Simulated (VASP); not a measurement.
# TaSbIr in VASP: a series of runs

Runs on TaSbIr. Level: PBE. Tasks: single point.

Program: VASP 6.6.1. These are calculated values, not measurements. Logs are shortened: lines on timing, memory, paths and dates and some standing lists are left out, and cuts for length are marked.

### Step 1. The cell of the first run

The cell holds an amorphous packing of atoms, 12 atoms: a = 5.940 Å, b = 7.287 Å, c = 6.157 Å, α = 72.52°, β = 90.93°, γ = 90.80°.

### Step 2. Single point, PBE

Input file INCAR:

```
  PREC = Accurate
  ENCUT = 520
  EDIFF = 1E-7
  ISMEAR = -1
  SIGMA = 0.1
  LREAL = F
  LASPH = T
  NELM = 100
  ALGO = Normal
  ISIF = 2
  LWAVE = F
  LCHARG = T
  GGA = PE
  LELF = T
  LVHAR = T
  NBANDS = 62
```

Input file KPOINTS:

```
regular mesh
0
Gamma
  3 2 3
```

Input file POSCAR:

```
TaSbIr
1.0
    5.7409410000      1.1616050000      0.9893020000
   -1.6862910000      7.0296820000      0.9200640000
   -1.2978670000      0.8252960000      5.9619570000
Sb Ta Ir
4 4 4
Direct
    0.2179869877      0.5638037750      0.6660337337
    0.8538034973      0.3814195910      0.5267651306
    0.3578559168      0.4183322977      0.0988866472
    0.1214990409      0.1295056277      0.9357936144
    0.2806827381      0.7710830913      0.2046569964
    0.8212768060      0.4093022127      0.0209020263
    0.5834072691      0.0778589999      0.9059709352
    0.9390731384      0.8302925974      0.8138280329
    0.9572824058      0.0772037051      0.3704785613
    0.2842415410      0.2565867542      0.5218531498
    0.7521185847      0.7387011250      0.2730575326
    0.5106430507      0.8790721571      0.5550793412
```

Potentials or basis: VASP PAW PBE potentials, release 64 (Sb, Ta_pv, Ir).

On the command line:

```sh
$ cat potpaw_PBE.64/Sb/POTCAR potpaw_PBE.64/Ta_pv/POTCAR potpaw_PBE.64/Ir/POTCAR > POTCAR
$ mpirun -np 1 vasp_std > vasp.out
```

OUTCAR:

```text
PREC = Accurate
   ENCUT = 520
   EDIFF = 1E-7
   ISMEAR = -1
   LREAL = F
   LASPH = T
   NELM = 100
   ISIF = 2
   GGA = PE

 ion  position               nearest neighbor table
   1  0.218  0.564  0.666-   3 2.68  10 2.68   2 2.78  12 2.78   5 2.82   8 2.92   4 3.15   6 3.20

   2  0.854  0.381  0.527-  11 2.67  10 2.73   9 2.75   1 2.78   6 3.06   4 3.07   6 3.12   7 3.14
                            10 3.49
   3  0.358  0.418  0.099-  10 2.56   1 2.68   6 2.81   5 2.88   4 2.92   6 3.22   7 3.36   9 3.48

   4  0.121  0.130  0.936-  10 2.63   8 2.72   9 2.78   7 2.79   5 2.81   6 2.90   3 2.92   2 3.07
                             1 3.15   7 3.22
   5  0.281  0.771  0.205-   4 2.81   1 2.82  11 2.83  12 2.83   3 2.88   7 3.02   8 3.06  11 3.17
                             9 3.36
   6  0.821  0.409  0.021-   3 2.81   9 2.83   4 2.90   8 3.02   7 3.04   2 3.06   2 3.12   1 3.20
                             3 3.22  11 3.26
   7  0.583  0.078  0.906-   4 2.79  10 2.92  12 2.96   8 2.97  11 2.98   5 3.02   6 3.04   2 3.14
                             4 3.22   3 3.36
   8  0.939  0.830  0.814-   4 2.72   9 2.78   1 2.92  11 2.94  12 2.95   7 2.97   6 3.02   5 3.06

   9  0.957  0.077  0.370-  10 2.64   2 2.75   4 2.78   8 2.78   6 2.83  11 2.95  12 3.07   5 3.36
                             3 3.48
  10  0.284  0.257  0.522-   3 2.56   4 2.63   9 2.64   1 2.68   2 2.73   7 2.92  12 3.03   2 3.49

  11  0.752  0.739  0.273-   2 2.67  12 2.70   5 2.83   8 2.94   9 2.95   7 2.98   5 3.17   6 3.26

  12  0.511  0.879  0.555-  11 2.70   1 2.78   5 2.83   8 2.95   7 2.96  10 3.03   9 3.07

  LATTYP: Found a triclinic cell.
 ALAT       =     7.2874223236
 B/A-ratio  =     1.0983474436
 C/A-ratio  =     0.8151359257
 COS(alpha) =     0.0002277417
 COS(beta)  =     0.0139749527
 COS(gamma) =     0.6794340768

  Lattice vectors:

 A1 = (  -1.6862910000,   7.0296820000,   0.9200640000)
 A2 = (  -0.3884240000,   6.2043860000,  -5.0418930000)
 A3 = (  -5.7409410000,  -1.1616050000,  -0.9893020000)

Analysis of symmetry for initial positions (statically):
=====================================================================
 Subroutine PRICEL returns:
 Original cell was already a primitive cell.

 Routine SETGRP: Setting up the symmetry group for a
 triclinic supercell.

 Subroutine GETGRP returns: Found  1 space group operations
 (whereof  1 operations were pure point group operations)
 out of a pool of  2 trial point group operations.

The static configuration has the point symmetry C_1 .

Analysis of symmetry for dynamics (positions and initial velocities):
=====================================================================
 Subroutine PRICEL returns:
 Original cell was already a primitive cell.

 Routine SETGRP: Setting up the symmetry group for a
 triclinic supercell.

 Subroutine GETGRP returns: Found  1 space group operations
 (whereof  1 operations were pure point group operations)
 out of a pool of  2 trial point group operations.

The dynamic configuration has the point symmetry C_1 .

 Subroutine INISYM returns: Found  1 space group operations
 (whereof  1 operations are pure point group operations),
 and found     1 'primitive' translations

----------------------------------------------------------------------------------------

                                     Primitive cell

  volume of cell :     254.1878

  direct lattice vectors                    reciprocal lattice vectors
     5.740941000  1.161605000  0.989302000     0.161893442  0.034854049  0.030418074
    -1.686291000  7.029682000  0.920064000    -0.024033302  0.139704687 -0.024570749
    -1.297867000  0.825296000  5.961957000    -0.023155036 -0.027343108  0.166474532

  length of vectors
     5.940239742  7.287422324  6.157150600     0.168373248  0.143870500  0.170286732

  position of ions in fractional coordinates (direct lattice)
     0.217986988  0.563803775  0.666033734
     0.853803497  0.381419591  0.526765131
     0.357855917  0.418332298  0.098886647
     0.121499041  0.129505628  0.935793614
     0.280682738  0.771083091  0.204656996
     0.821276806  0.409302213  0.020902026
     0.583407269  0.077859000  0.905970935
     0.939073138  0.830292597  0.813828033
     0.957282406  0.077203705  0.370478561
     0.284241541  0.256586754  0.521853150
     0.752118585  0.738701125  0.273057533
     0.510643051  0.879072157  0.555079341

  ion indices of the primitive-cell ions
   primitive index   ion index
                 1           1
                 2           2
                 3           3
                 4           4
                 5           5
                 6           6
                 7           7
                 8           8
                 9           9
                10          10
                11          11
                12          12

----------------------------------------------------------------------------------------

 KPOINTS: regular mesh

Automatic generation of k-mesh.
 Grid dimensions read from file:
 generate k-points for:    3    2    3

 Generating k-lattice:

  Cartesian coordinates                     Fractional coordinates (reciprocal lattice)
     0.053964481  0.011618016  0.010139358     0.333333333 -0.000000000 -0.000000000
    -0.012016651  0.069852343 -0.012285375    -0.000000000  0.500000000  0.000000000
    -0.007718345 -0.009114369  0.055491511     0.000000000  0.000000000  0.333333333

  Length of vectors
     0.056124416  0.071935250  0.056762244

  Shift w.r.t. Gamma in fractional coordinates (k-lattice)
     0.000000000  0.000000000  0.000000000

 Subroutine IBZKPT returns following result:
 ===========================================

 Found     10 irreducible k-points:

 Following reciprocal coordinates:
            Coordinates               Weight
  0.000000  0.000000  0.000000      1.000000
  0.333333  0.000000  0.000000      2.000000
  0.000000  0.500000  0.000000      1.000000
  0.333333  0.500000 -0.000000      2.000000
  0.000000  0.000000  0.333333      2.000000
  0.333333  0.000000  0.333333      2.000000
 -0.333333  0.000000  0.333333      2.000000
  0.000000  0.500000  0.333333      2.000000
  0.333333  0.500000  0.333333      2.000000
 -0.333333  0.500000  0.333333      2.000000
   k-points           NKPTS =     10   k-points in BZ     NKDIM =     10   number of bands    NBANDS=     62
   number of dos      NEDOS =    301   number of ions     NIONS =     12
   total plane-waves  NPLWV = 124416
   dimension x,y,z NGX =    48 NGY =   54 NGZ =   48
   dimension x,y,z NGXF=    96 NGYF=  108 NGZF=   96
   ions per type =               4   4   4
   NGX,Y,Z   is equivalent  to a cutoff of  13.43, 12.32, 12.96 a.u.
   NGXF,Y,Z  is equivalent  to a cutoff of  26.87, 24.64, 25.92 a.u.
 SYSTEM =  unknown system
   PREC   = accura    normal or accurate (medium, high low for compatibility)
   ISTART =      0    job   : 0-new  1-cont  2-samecut
   ICHARG =      2    charge: 1-file 2-atom 10-const
   ISPIN  =      1    spin polarized calculation?
   LNONCOLLINEAR =      F non collinear calculations
   LSORBIT =      F    spin-orbit coupling
   LASPH  =      T    aspherical Exc in radial PAW
   ENCUT  =  520.0 eV  38.22 Ry    6.18 a.u.  11.04 13.55 11.45*2*pi/ulx,y,z
   NELM   =    100;   NELMIN=  2; NELMDL= -5     # of ELM steps
   EDIFF  = 0.1E-06   stopping-criterion for ELM
   LREAL  =      F    real-space projection
   EDIFFG = 0.1E-05   stopping-criterion for IOM
   NSW    =      0    number of steps for IOM
   IBRION =     -1    ionic relax: 0-MD 1-quasi-New 2-CG
   NFREE  =      0    steps in history (QN), initial steepest desc. (CG)
   ISIF   =      2    stress and relaxation
   ISYM   =      2    0-nonsym 1-usesym 2-fastsym
   POTIM  = 0.5000    time-step for ionic-motion
   TEBEG  =    0.0;   TEEND  =   0.0 temperature during run
   PSTRESS=    0.0 pullay stress
   NELECT =     100.0000    total number of electrons
   NUPDOWN=      -1.0000    fix difference up-down
   EMIN   =  10.00;   EMAX   =-10.00  energy-range for DOS
   EFERMI =   0.00;   METHOD = LEGACY
   ISMEAR =    -1;   SIGMA  =   0.10  broadening in eV -4-tet -1-fermi 0-gaus
   EFERMI_NEDOS =   21; number of points for ismear=-14 and -15
   IALGO  =     38    algorithm
   IMIX   =      4    mixing-type and parameters
     AMIX     =   0.40;   BMIX     =  1.00
     AMIX_MAG =   1.60;   BMIX_MAG =  1.00
  volume/ion in A,a.u.               =      21.18       142.95
  Fermi-wavevector in a.u.,A,eV,Ry     =   1.199564  2.266846 19.578141  1.438953
  Thomas-Fermi vector in A             =   2.335423
   LORBIT       =      0    0 simple, 1 ext, 2 COOP (PROOUT), +10 PAW based schemes
   GGA     = PE    functional components
   LHFCALC =     F    Hartree Fock is set to
   AEXX    =    0.0000 exact exchange contribution
   IVDW    =     0    specifies the selected vdW correction
   LEPSILON=     F    determine dielectric tensor
   LRPA    =     F    only Hartree local field effects (RPA)
 non-spin polarized calculation
  energy-cutoff  :      520.00
  volume of cell :      254.19
 maximum number of plane-waves:      6862
 NGX is ok and might be reduce to    48
   NGX = 23   NGY = 27   NGZ = 23

 number of electron     100.0000001 magnetization

 Free energy of the ion-electron system (eV)
  ---------------------------------------------------
  ext. energy  EPLUGINS =         0.00000000
  ---------------------------------------------------
  free energy    TOTEN  =       -92.16055699 eV

  energy without entropy =      -91.76623328  energy(sigma->0) =      -91.96339514

 E-fermi :   7.2157     XC(G=0): -11.4657

 val. band max:        7.2116644086   @ k =   0.0000   0.5000   0.3333
 cond. band min:       7.2257254364   @ k =   0.0000   0.5000   0.0000
 fundamental gap:      0.0140610278
 Fermi energy:         7.2157278931

 k-point     1 :       0.0000    0.0000    0.0000
  band No.  band energies     occupation
      1     -27.9728      2.00000
      2     -27.9055      2.00000
      3     -27.8399      2.00000
      4     -27.8026      2.00000
      5     -27.7599      2.00000
      6     -27.7393      2.00000
[... 54 lines left out ...]
     61       9.1206      0.00000
     62       9.3483      0.00000

 k-point     2 :       0.3333    0.0000    0.0000
  band No.  band energies     occupation
      1     -27.9726      2.00000
      2     -27.9054      2.00000
      3     -27.8465      2.00000
      4     -27.7969      2.00000
      5     -27.7615      2.00000
      6     -27.7388      2.00000
[... 54 lines left out ...]
     61       9.1431      0.00000
     62       9.3202      0.00000

 k-point     3 :       0.0000    0.5000    0.0000
  band No.  band energies     occupation
      1     -27.9725      2.00000
      2     -27.9074      2.00000
      3     -27.8370      2.00000
      4     -27.8001      2.00000
      5     -27.7605      2.00000
      6     -27.7515      2.00000
[... 444 lines left out ...]
     61       9.3748      0.00000
     62       9.4623      0.00000

 k-point    10 :      -0.3333    0.5000    0.3333
  band No.  band energies     occupation
      1     -27.9727      2.00000
      2     -27.9076      2.00000
      3     -27.8343      2.00000
      4     -27.8024      2.00000
      5     -27.7630      2.00000
      6     -27.7465      2.00000
[... 54 lines left out ...]
     61       9.2135      0.00000
     62       9.3649      0.00000

------------------------ aborting loop because EDIFF is reached ----------------------------------------

  FORCE on cell =-STRESS in cart. coord.  units (eV):
  Direction    XX          YY          ZZ          XY          YZ          ZX
  --------------------------------------------------------------------------------------
  -------------------------------------------------------------------------------------
  Total      -14.2049660     -6.5100628     -4.4422894      3.0847238     -0.4371294      1.4507975
  in kB      -89.5356709    -41.0337369    -28.0003034     19.4433987     -2.7552811      9.1445575
  external PRESSURE =     -52.8565704 kB  Pullay stress =       0.0000000 kB

 VOLUME and BASIS-vectors are now :
 -----------------------------------------------------------------------------
  energy-cutoff  :      520.00
  volume of cell :      254.19
      direct lattice vectors                 reciprocal lattice vectors
     5.740941000  1.161605000  0.989302000     0.161893442  0.034854049  0.030418074
    -1.686291000  7.029682000  0.920064000    -0.024033302  0.139704687 -0.024570749
    -1.297867000  0.825296000  5.961957000    -0.023155036 -0.027343108  0.166474532

 POSITION                                       TOTAL-FORCE (eV/Angst)
 -----------------------------------------------------------------------------------
     -0.56371      4.76625      4.70526         0.760490      2.640000     -0.775254
      3.57478      4.10778      4.33615        -2.518566     -1.120722     -1.611640
      1.22066      3.43804      1.32848         1.262380      0.684889      2.126133
     -0.73540      1.82382      5.81851        -0.919392     -1.450348      1.360405
      0.04550      5.91541      2.20728         0.767318      0.907094      0.235579
      3.99757      3.84851      1.31369         0.795282      0.049659      0.065924
      2.04218      1.97271      6.05016         1.140013     -0.463520     -0.021053
      2.93481      7.59917      6.54496        -1.476942     -0.970689     -0.939511
      4.88468      1.96046      3.22685        -1.175248     -1.604357     -0.861422
      0.52184      2.56458      3.62854         1.208934     -0.430150      1.360511
      2.71781      6.29185      3.05168         0.268750      0.931160     -1.300730
      0.72878      7.23087      4.62334        -0.113019      0.826982      0.361059
 -----------------------------------------------------------------------------------
    total drift:                                0.001385      0.000444      0.000603

  FREE ENERGIE OF THE ION-ELECTRON SYSTEM (eV)
  ---------------------------------------------------
  free  energy   TOTEN  =       -92.1605569946 eV

  energy  without entropy=      -91.7662332801  energy(sigma->0) =      -91.96339514
```

Wall time 3 min (1 thread of Intel Xeon 6975P-C (Granite Rapids), shared host); peak memory 0.41 GiB.

Results:

```yaml
Free_energy: -92.1606 eV
Pressure: -5.3 GPa
Largest_force: 3.193 eV/Å
Band_gap_on_the_k_mesh: zero (band 50 reaches 7.21 eV, above the bottom of band 51 at 7.13 eV)
```

Forces in eV/Å, atoms in the order of the input:
```
Sb   0.760  2.640 -0.775
Sb  -2.519 -1.121 -1.612
Sb   1.262  0.685  2.126
Sb  -0.919 -1.450  1.360
Ta   0.767  0.907  0.236
Ta   0.795  0.050  0.066
Ta   1.140 -0.464 -0.021
Ta  -1.477 -0.971 -0.940
Ir  -1.175 -1.604 -0.861
Ir   1.209 -0.430  1.361
Ir   0.269  0.931 -1.301
Ir  -0.113  0.827  0.361
```

Stress tensor (GPa, compression positive):
```
-8.95  1.94  0.91
 1.94 -4.10 -0.28
 0.91 -0.28 -2.80
```

Caveat: the k points lie up to 0.45 Å⁻¹ apart; spin-orbit coupling is left out, which moves the levels of the heavy elements.

[end of part 1 of 2]
